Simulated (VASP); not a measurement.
# Sc15VN16 (Im-3m) in VASP: further runs

One crystal, Sc15VN16, is run at these levels: PBEsol; tasks: relaxation of cell and atoms.

All numbers are computed with VASP 6.6.1; they aren't measurements. Logs are shortened: lines on timing, memory, paths and dates and some standing lists are left out, and cuts for length are marked.

## Step 1: The crystal as given

The structure is cubic, space group Im-3m (No. 229). Conventional cell: a = 8.638 Å, b = 8.638 Å, c = 8.638 Å, α = 90.00°, β = 90.00°, γ = 90.00°. Sc (site symmetry mm2) is surrounded by 6 N at 2.16 Å. Sc (site symmetry 4/mmm) has 6 N at 2.16 Å as nearest neighbours. V (site symmetry m-3m) has 6 N at 2.16 Å as nearest neighbours. N (site symmetry 4mm) has 5 Sc at 2.16 Å and 1 V at 2.16 Å as nearest neighbours. Around N (site symmetry -4m2) lie 6 Sc at 2.16 Å. Around N (site symmetry -3m) lie 6 Sc at 2.16 Å.

The cell was built by a generator and needn't be a form met in nature.

## Step 2: Relaxation of cell and atoms, PBEsol

File INCAR:

```
PREC = Accurate ; ENCUT = 600
EDIFF = 1E-6 ; ISMEAR = 1
SIGMA = 0.1 ; LREAL = Auto
LASPH = True ; NELM = 80
ALGO = Normal ; ISIF = 3
LWAVE = False ; LCHARG = False
GGA = PS ; IBRION = 2
NSW = 90 ; EDIFFG = -0.01
KPAR = 8
```

File KPOINTS:

```
regular mesh
0
Gamma
  6 6 6
```

File POSCAR:

```
Sc15VN16
1.0
   -4.3189244100      4.3189244100     -4.3189244100
    4.3189244100      4.3189244100      4.3189244100
    4.3189244100     -4.3189244100     -4.3189244100
Sc V N
15 1 16
Direct
    0.2500000000      0.0000000000      0.7500000000
    0.0000000000      0.2500000000      0.7500000000
    0.5000000000      0.0000000000      0.5000000000
    0.7500000000      0.5000000000      0.7500000000
    0.2500000000      0.2500000000      0.5000000000
    0.5000000000      0.7500000000      0.7500000000
    0.0000000000      0.5000000000      0.5000000000
    0.7500000000      0.0000000000      0.2500000000
    0.5000000000      0.2500000000      0.2500000000
    0.7500000000      0.7500000000      0.5000000000
    0.0000000000      0.0000000000      0.0000000000
    0.2500000000      0.5000000000      0.2500000000
    0.0000000000      0.7500000000      0.2500000000
    0.7500000000      0.2500000000      0.0000000000
    0.5000000000      0.5000000000      0.0000000000
    0.2500000000      0.7500000000      0.0000000000
    0.2500000000      0.5000000000      0.7500000000
    0.0000000000      0.7500000000      0.7500000000
    0.5000000000      0.5000000000      0.5000000000
    0.7500000000      0.0000000000      0.7500000000
    0.2500000000      0.7500000000      0.5000000000
    0.5000000000      0.2500000000      0.7500000000
    0.0000000000      0.0000000000      0.5000000000
    0.7500000000      0.5000000000      0.2500000000
    0.5000000000      0.7500000000      0.2500000000
    0.7500000000      0.2500000000      0.5000000000
    0.0000000000      0.5000000000      0.0000000000
    0.2500000000      0.0000000000      0.2500000000
    0.0000000000      0.2500000000      0.2500000000
    0.7500000000      0.7500000000      0.0000000000
    0.5000000000      0.0000000000      0.0000000000
    0.2500000000      0.2500000000      0.0000000000
```

Potentials or basis: VASP PAW PBE potentials, release 64 (Sc_sv, V_sv, N).

Run with:

```
cat potpaw_PBE.64/Sc_sv/POTCAR potpaw_PBE.64/V_sv/POTCAR potpaw_PBE.64/N/POTCAR > POTCAR
mpirun -np 8 vasp_std > vasp.out
```

OUTCAR:

```text
PREC = Accurate
   ENCUT = 600
   EDIFF = 1E-6
   ISMEAR = 1
   LREAL = Auto
   LASPH = True
   NELM = 80
   ISIF = 3
   GGA = PS
   IBRION = 2
   NSW = 90
   EDIFFG = -0.01

 ion  position               nearest neighbor table
   1  0.250  0.000  0.750-  18 2.16  21 2.16  22 2.16  23 2.16  31 2.16  32 2.16  14 3.05  15 3.05
                             7 3.05  10 3.05   6 3.05   9 3.05  11 3.05   2 3.05   3 3.05  13 3.05
   2  0.000  0.250  0.750-  17 2.16  20 2.16  23 2.16  26 2.16  27 2.16  32 2.16  15 3.05  16 3.05
                            10 3.05   3 3.05   7 3.05  11 3.05  12 3.05  14 3.05   1 3.05   8 3.05
   3  0.500  0.000  0.500-  20 2.16  21 2.16  22 2.16  25 2.16  26 2.16  28 2.16   2 3.05   4 3.05
                            12 3.05  13 3.05   5 3.05   6 3.05   8 3.05   9 3.05  10 3.05  16 3.05
   4  0.750  0.500  0.750-  18 2.16  19 2.16  22 2.16  26 2.16  27 2.16  30 2.16  11 3.05  16 3.05
                             3 3.05   5 3.05  10 3.05   2 3.05  13 3.05  14 3.05  15 3.05   9 3.05
   5  0.250  0.250  0.500-  17 2.16  19 2.16  22 2.16  23 2.16  28 2.16  29 2.16   4 3.05   6 3.05
                            13 3.05   8 3.05   1 3.05   2 3.05   7 3.05   9 3.05  12 3.05  11 3.05
   6  0.500  0.750  0.750-  17 2.16  19 2.16  20 2.16  21 2.16  30 2.16  31 2.16  11 3.05  14 3.05
                             5 3.05   7 3.05   8 3.05  10 3.05   1 3.05   3 3.05  15 3.05  12 3.05
   7  0.000  0.500  0.500-  17 2.16  18 2.16  21 2.16  24 2.16  26 2.16  29 2.16   1 3.05   6 3.05
                             8 3.05   9 3.05   5 3.05   2 3.05  10 3.05  12 3.05  13 3.05  14 3.05
   8  0.750  0.000  0.250-  23 2.16  25 2.16  26 2.16  29 2.16  30 2.16  31 2.16   5 3.05   7 3.05
                            15 3.05  16 3.05   3 3.05   9 3.05  10 3.05  11 3.05  13 3.05   6 3.05
   9  0.500  0.250  0.250-  19 2.16  24 2.16  26 2.16  28 2.16  31 2.16  32 2.16   7 3.05  10 3.05
[... 17 lines left out ...]
  19  0.500  0.500  0.500-   4 2.16   5 2.16   6 2.16   9 2.16  10 2.16  12 2.16
  20  0.750  0.000  0.750-   2 2.16   3 2.16   6 2.16  10 2.16  11 2.16  14 2.16
  21  0.250  0.750  0.500-   1 2.16   3 2.16   6 2.16   7 2.16  12 2.16  13 2.16
  22  0.500  0.250  0.750-   1 2.16   3 2.16   4 2.16   5 2.16  14 2.16  15 2.16
[... 8 lines left out ...]
  31  0.500  0.000  0.000-   1 2.16   6 2.16   8 2.16   9 2.16  14 2.16  16 2.16
  32  0.250  0.250  0.000-   1 2.16   2 2.16   9 2.16  11 2.16  12 2.16  15 2.16

  LATTYP: Found a body centered cubic cell.
 ALAT       =     8.6378488200

  Lattice vectors:

 A1 = (  -4.3189244100,   4.3189244100,  -4.3189244100)
 A2 = (   4.3189244100,   4.3189244100,   4.3189244100)
 A3 = (   4.3189244100,  -4.3189244100,  -4.3189244100)

Analysis of symmetry for initial positions (statically):
=====================================================================
 Subroutine PRICEL returns:
 Original cell was already a primitive cell.

 Routine SETGRP: Setting up the symmetry group for a
 body centered cubic supercell.

 Subroutine GETGRP returns: Found 48 space group operations
 (whereof  4 operations were pure point group operations)
 out of a pool of 48 trial point group operations.

The static configuration has the point symmetry C_2v.
 The point group associated with its full space group is O_h .

Analysis of symmetry for dynamics (positions and initial velocities):
=====================================================================
 Subroutine PRICEL returns:
 Original cell was already a primitive cell.

 Routine SETGRP: Setting up the symmetry group for a
 body centered cubic supercell.

 Subroutine GETGRP returns: Found 48 space group operations
 (whereof  4 operations were pure point group operations)
 out of a pool of 48 trial point group operations.

The dynamic configuration has the point symmetry C_2v.
 The point group associated with its full space group is O_h .

 Subroutine INISYM returns: Found 48 space group operations
 (whereof  4 operations are pure point group operations),
 and found     1 'primitive' translations

[... 41 lines left out ...]
   TEBEG  =    0.0;   TEEND  =   0.0 temperature during run
   PSTRESS=    0.0 pullay stress
   NELECT =     258.0000    total number of electrons
   NUPDOWN=      -1.0000    fix difference up-down
   EMIN   =  10.00;   EMAX   =-10.00  energy-range for DOS
   EFERMI =   0.00;   METHOD = LEGACY
   ISMEAR =     1;   SIGMA  =   0.10  broadening in eV -4-tet -1-fermi 0-gaus
   EFERMI_NEDOS =   21; number of points for ismear=-14 and -15
   IALGO  =     38    algorithm
   IMIX   =      4    mixing-type and parameters
     AMIX     =   0.40;   BMIX     =  1.00
     AMIX_MAG =   1.60;   BMIX_MAG =  1.00
  volume/ion in A,a.u.               =      10.07        67.96
  Fermi-wavevector in a.u.,A,eV,Ry     =   1.520148  2.872663 31.441012  2.310849
  Thomas-Fermi vector in A             =   2.629038
   LORBIT       =      0    0 simple, 1 ext, 2 COOP (PROOUT), +10 PAW based schemes
   GGA     = PS    functional components
   LHFCALC =     F    Hartree Fock is set to
   AEXX    =    0.0000 exact exchange contribution
   IVDW    =     0    specifies the selected vdW correction
   LEPSILON=     F    determine dielectric tensor
   LRPA    =     F    only Hartree local field effects (RPA)
 conjugate gradient relaxation of ions
 non-spin polarized calculation
 Methfessel and Paxton  Order N= 1 SIGMA  =   0.10
  energy-cutoff  :      600.00
  volume of cell :      322.25
 maximum number of plane-waves:     10798
   NGX = 29   NGY = 29   NGZ = 29

--------------------------------------- Ionic step        1  -------------------------------------------

 number of electron     258.0000027 magnetization

 Free energy of the ion-electron system (eV)
  ---------------------------------------------------
  ext. energy  EPLUGINS =         0.00000000
  ---------------------------------------------------
  free energy    TOTEN  =      -308.08215365 eV

  energy without entropy =     -308.07617328  energy(sigma->0) =     -308.08016019

------------------------ aborting loop because EDIFF is reached ----------------------------------------

  FORCE on cell =-STRESS in cart. coord.  units (eV):
  Direction    XX          YY          ZZ          XY          YZ          ZX
  --------------------------------------------------------------------------------------
  -------------------------------------------------------------------------------------
  Total       44.0718900     44.0718900     44.0718900     -0.0000000      0.0000000     -0.0000000
  in kB      219.1217344    219.1217344    219.1217344     -0.0000000      0.0000000     -0.0000000
  external PRESSURE =     219.1217344 kB  Pullay stress =       0.0000000 kB
[... 449 lines left out ...]
--------------------------------------- Ionic step        8  -------------------------------------------

 number of electron     257.9999956 magnetization

 Free energy of the ion-electron system (eV)
  ---------------------------------------------------
  ext. energy  EPLUGINS =         0.00000000
  ---------------------------------------------------
  free energy    TOTEN  =      -310.24427538 eV

  energy without entropy =     -310.23894437  energy(sigma->0) =     -310.24249838

 E-fermi :   6.5152     XC(G=0): -12.3565

 val. band max:        6.5113627702   @ k =   0.1667   0.1667   0.0000
 cond. band min:       6.5243460035   @ k =   0.3333   0.0000   0.0000
 fundamental gap:      0.0129832333
 Fermi energy:         6.5151975747

 k-point     1 :       0.0000    0.0000    0.0000
  band No.  band energies     occupation
      1     -58.8262      2.00000
      2     -41.9559      2.00000
      3     -41.9332      2.00000
      4     -41.9332      2.00000
      5     -41.7885      2.00000
      6     -41.7336      2.00000
[... 2293 lines left out ...]
    140       9.5426      0.00000
    141       9.5426      0.00000
 [bands above 141 left out]

------------------------ aborting loop because EDIFF is reached ----------------------------------------

  FORCE on cell =-STRESS in cart. coord.  units (eV):
  Direction    XX          YY          ZZ          XY          YZ          ZX
  --------------------------------------------------------------------------------------
  -------------------------------------------------------------------------------------
  Total       -0.0492903     -0.0492903     -0.0492903      0.0000000     -0.0000000      0.0000000
  in kB       -0.2255241     -0.2255241     -0.2255241      0.0000000     -0.0000000      0.0000000
  external PRESSURE =      -0.2255241 kB  Pullay stress =       0.0000000 kB
[... 47 lines left out ...]
  FREE ENERGIE OF THE ION-ELECTRON SYSTEM (eV)
  ---------------------------------------------------
  free  energy   TOTEN  =      -310.2442753809 eV

  energy  without entropy=     -310.2389443655  energy(sigma->0) =     -310.24249838

 reached required accuracy - stopping structural energy minimisation
```

Run time: 27 min. Hardware: 8 MPI ranks of AMD EPYC 9R45 (Zen 5), shared host; peak memory 1 GiB.

Results:

```yaml
Free_energy: -310.2443 eV
Relaxed_volume: 10.94 Å³/atom
Relaxed_cell: a = 7.691 Å, b = 7.691 Å, c = 7.691 Å, α = 109.47°, β = 109.47°, γ = 109.47°
Space_group_after_relaxing_to_0.05_Å: Im-3m (No. 229)
Energy_gained_by_relaxing: 67.6 meV/atom
Ionic_steps: 8
Pressure_after_relaxing: 0.0 GPa
Band_gap_on_the_k_mesh: none (metal or under the smearing width)
```

Step by step:
```csv
step,energy change (eV),largest force (eV/Å),pressure (GPa),volume (Å³)
1,0.0000,1.4698,21.91,322.25
2,0.5377,0.2213,-19.18,390.84
3,-2.0112,0.7494,-1.26,352.34
4,-2.0124,0.7629,-0.81,351.61
5,-2.1334,0.3405,-0.22,350.51
6,-2.1616,0.0131,0.30,349.67
7,-2.1615,0.0096,-0.34,350.69
8,-2.1621,0.0049,-0.02,350.17
```

Final structure:
```xyz
32
Lattice="-4.4402 4.4402 -4.4402 4.4402 4.4402 4.4402 4.4402 -4.4402 -4.4402" Properties=species:S:1:pos:R:3 pbc="T T T"
Sc    6.6604    2.2128   -0.0073
Sc    4.4475   -2.2128   -2.2201
Sc    4.4329    4.4402    0.0073
Sc    2.2201    2.2274   -4.4475
Sc    2.2201    0.0000   -2.2201
Sc    4.4475    2.2128   -2.2201
Sc    4.4475    0.0000   -0.0073
Sc    2.2201    6.6531    0.0073
Sc   -0.0073    2.2128   -2.2201
Sc    2.2201    4.4402   -2.2201
Sc    4.4329    4.4402    4.4329
Sc    2.2201    2.2274    0.0073
Sc    4.4329    2.2274    2.2201
Sc   -2.2201    4.4402   -2.2201
Sc    0.0073    4.4402    0.0073
V     2.2201    4.4402    2.2201
N     4.5358    0.0000   -2.2201
N     6.6604    0.0000   -0.0956
N     2.2201    2.2201   -2.2201
N     0.0000    0.0000   -6.6604
N     4.4402    2.2201    0.0000
N     2.2201    0.0000   -4.4402
N     2.2201   -2.2201   -2.2201
N     0.0000    4.4402   -2.2201
N     2.2201    4.4402    0.0956
N     0.0000    2.2201   -4.4402
N     2.2201    2.3157    2.2201
N     4.3447    4.4402    2.2201
N     2.2201    0.0000    0.0000
N     0.0000    6.6604    0.0000
N     2.2201    6.5648    2.2201
N     0.0000    2.2201    0.0000
```

Caveat: the PAW data sets were made with another functional, which shifts forces and pressure a little; the run has no spin polarisation. With open d or f shells a metallic result of PBEsol can be an artefact of self-interaction; +U or a hybrid may open a gap.

## Step 3: Relaxation of cell and atoms, PBEsol

This run uses another cell than the first one, of 10.94 Å³/atom, 1.087 times its volume.

File INCAR:

```
PREC = Accurate ; ENCUT = 600
EDIFF = 1E-7 ; ISMEAR = 1
SIGMA = 0.1 ; LREAL = Auto
LASPH = True ; NELM = 80
ALGO = Normal ; ISIF = 3
LWAVE = False ; LCHARG = False
GGA = PS ; IBRION = 2
NSW = 90 ; EDIFFG = -0.005
KPAR = 8
```

KPOINTS is that of step 2.

File POSCAR:

```
Sc15VN16                                
1.0
   -4.4402397934      4.4402397934     -4.4402397934
    4.4402397934      4.4402397934      4.4402397934
    4.4402397934     -4.4402397934     -4.4402397934
  Sc              V               N             
    15     1    16
Direct
     0.2500000000000000    0.9991772816548687    0.7508227183451313
     0.0008227183451312    0.2516454366902625    0.7508227183451313
     0.4991772816548688    0.9991772816548687    0.4983545633097375
     0.7516454366902624    0.5008227183451313    0.7508227183451313
     0.2500000000000000    0.2500000000000000    0.5000000000000000
     0.4991772816548688    0.7500000000000000    0.7508227183451313
     0.0008227183451312    0.5008227183451313    0.5016454366902624
     0.7483545633097376    0.9991772816548687    0.2491772816548687
     0.4991772816548688    0.2483545633097375    0.2491772816548687
     0.7500000000000000    0.7500000000000000    0.5000000000000000
     0.0008227183451312    0.9991772816548687    0.0000000000000000
     0.2500000000000000    0.5008227183451313    0.2491772816548687
     0.0008227183451312    0.7500000000000000    0.2491772816548687
     0.7500000000000000    0.2500000000000000    0.0000000000000000
     0.4991772816548688    0.5008227183451313    0.0000000000000000
     0.2500000000000000    0.7500000000000000    0.0000000000000000
     0.2500000000000000    0.5107597167904681    0.7607597167904681
     0.0107597167904681    0.7500000000000000    0.7607597167904681
     0.5000000000000000    0.5000000000000000    0.5000000000000000
     0.7500000000000000    0.0000000000000000    0.7500000000000000
     0.2500000000000000    0.7500000000000000    0.5000000000000000
     0.5000000000000000    0.2500000000000000    0.7500000000000000
     0.0000000000000000    0.0000000000000000    0.5000000000000000
     0.7500000000000000    0.5000000000000000    0.2500000000000000
     0.4892402832095319    0.7500000000000000    0.2392402832095319
     0.7500000000000000    0.2500000000000000    0.5000000000000000
     0.0107597167904681    0.5107597167904681    0.0000000000000000
     0.2500000000000000    0.9892402832095319    0.2392402832095319
     0.0000000000000000    0.2500000000000000    0.2500000000000000
     0.7500000000000000    0.7500000000000000    0.0000000000000000
     0.4892402832095319    0.9892402832095319    0.0000000000000000
     0.2500000000000000    0.2500000000000000    0.0000000000000000
```

Potentials or basis: VASP PAW PBE potentials, release 64 (Sc_sv, V_sv, N).

Run with:

```
cat potpaw_PBE.64/Sc_sv/POTCAR potpaw_PBE.64/V_sv/POTCAR potpaw_PBE.64/N/POTCAR > POTCAR
mpirun -np 8 vasp_std > vasp.out
```

Wall time 7 min (8 MPI ranks of AMD EPYC 9R45 (Zen 5), shared host); peak memory 1 GiB.

Results (log left out):

```yaml
Free_energy: -310.2841 eV
Pressure_after_relaxing: -0.1 GPa
Largest_force_after_relaxing: 0.005 eV/Å
Band_gap_on_the_k_mesh: none (metal or under the smearing width)
```

Forces in eV/Å, atoms in the order of the input:
```
Sc   0.000 -0.003 -0.003
Sc   0.003  0.003  0.000
Sc  -0.003  0.000  0.003
Sc   0.000  0.003 -0.003
Sc   0.000  0.000  0.000
Sc   0.003 -0.003  0.000
Sc   0.003  0.000 -0.003
Sc   0.000 -0.003  0.003
Sc  -0.003 -0.003  0.000
Sc   0.000  0.000  0.000
Sc  -0.003  0.000 -0.003
Sc   0.000  0.003  0.003
Sc  -0.003  0.003  0.000
Sc   0.000  0.000  0.000
Sc   0.003  0.000  0.003
V    0.000  0.000  0.000
N   -0.003  0.000  0.000
N    0.000  0.000  0.003
N    0.000  0.000  0.000
N    0.000  0.000  0.000
N    0.000  0.000  0.000
N    0.000  0.000  0.000
N    0.000  0.000  0.000
N    0.000  0.000  0.000
N    0.000  0.000 -0.003
N    0.000  0.000  0.000
N    0.000 -0.003  0.000
N    0.003  0.000  0.000
N    0.000  0.000  0.000
N    0.000  0.000  0.000
N    0.000  0.003  0.000
N    0.000  0.000  0.000
```

Final structure:
```yaml
crystal:
  lattice:
    - [-4.44024, 4.44024, -4.44024]
    - [4.44024, 4.44024, 4.44024]
    - [4.44024, -4.44024, -4.44024]
  atoms:
    - { symbol: Sc, position: [0.25000, 0.99918, 0.75082] }
    - { symbol: Sc, position: [0.00082, 0.25165, 0.75082] }
    - { symbol: Sc, position: [0.49918, 0.99918, 0.49835] }
    - { symbol: Sc, position: [0.75165, 0.50082, 0.75082] }
    - { symbol: Sc, position: [0.25000, 0.25000, 0.50000] }
    - { symbol: Sc, position: [0.49918, 0.75000, 0.75082] }
    - { symbol: Sc, position: [0.00082, 0.50082, 0.50165] }
    - { symbol: Sc, position: [0.74835, 0.99918, 0.24918] }
    - { symbol: Sc, position: [0.49918, 0.24835, 0.24918] }
    - { symbol: Sc, position: [0.75000, 0.75000, 0.50000] }
    - { symbol: Sc, position: [0.00082, 0.99918, 0.00000] }
    - { symbol: Sc, position: [0.25000, 0.50082, 0.24918] }
    - { symbol: Sc, position: [0.00082, 0.75000, 0.24918] }
    - { symbol: Sc, position: [0.75000, 0.25000, 0.00000] }
    - { symbol: Sc, position: [0.49918, 0.50082, 0.00000] }
    - { symbol: V, position: [0.25000, 0.75000, 0.00000] }
    - { symbol: N, position: [0.25000, 0.51076, 0.76076] }
    - { symbol: N, position: [0.01076, 0.75000, 0.76076] }
    - { symbol: N, position: [0.50000, 0.50000, 0.50000] }
    - { symbol: N, position: [0.75000, 0.00000, 0.75000] }
    - { symbol: N, position: [0.25000, 0.75000, 0.50000] }
    - { symbol: N, position: [0.50000, 0.25000, 0.75000] }
    - { symbol: N, position: [0.00000, 0.00000, 0.50000] }
    - { symbol: N, position: [0.75000, 0.50000, 0.25000] }
    - { symbol: N, position: [0.48924, 0.75000, 0.23924] }
    - { symbol: N, position: [0.75000, 0.25000, 0.50000] }
    - { symbol: N, position: [0.01076, 0.51076, 0.00000] }
    - { symbol: N, position: [0.25000, 0.98924, 0.23924] }
    - { symbol: N, position: [0.00000, 0.25000, 0.25000] }
    - { symbol: N, position: [0.75000, 0.75000, 0.00000] }
    - { symbol: N, position: [0.48924, 0.98924, 0.00000] }
    - { symbol: N, position: [0.25000, 0.25000, 0.00000] }
```

Levels at points of the mesh, in eV from the Fermi level:
| k point | band 126 | band 127 | band 128 | band 129 | band 130 | band 131 | band 132 | band 133 |
| --- | --- | --- | --- | --- | --- | --- | --- | --- |
| (0.00, 0.00, 0.00) | -0.96 | -0.96 | -0.96 | -0.61 | -0.61 | -0.61 | 0.78 | 0.78 |
| (0.50, 0.00, 0.00) | -2.13 | -1.75 | -1.64 | 0.20 | 0.29 | 0.33 | 0.98 | 1.08 |
| (0.50, 0.50, 0.50) | -1.41 | -1.41 | -1.41 | -0.18 | -0.18 | -0.18 | 0.36 | 0.41 |

Caveat: the relaxation stopped at its first step, so nothing moved; the PAW data sets were made with another functional, which shifts forces and pressure a little; the run has no spin polarisation. With open d or f shells a metallic result of PBEsol can be an artefact of self-interaction; +U or a hybrid may open a gap.
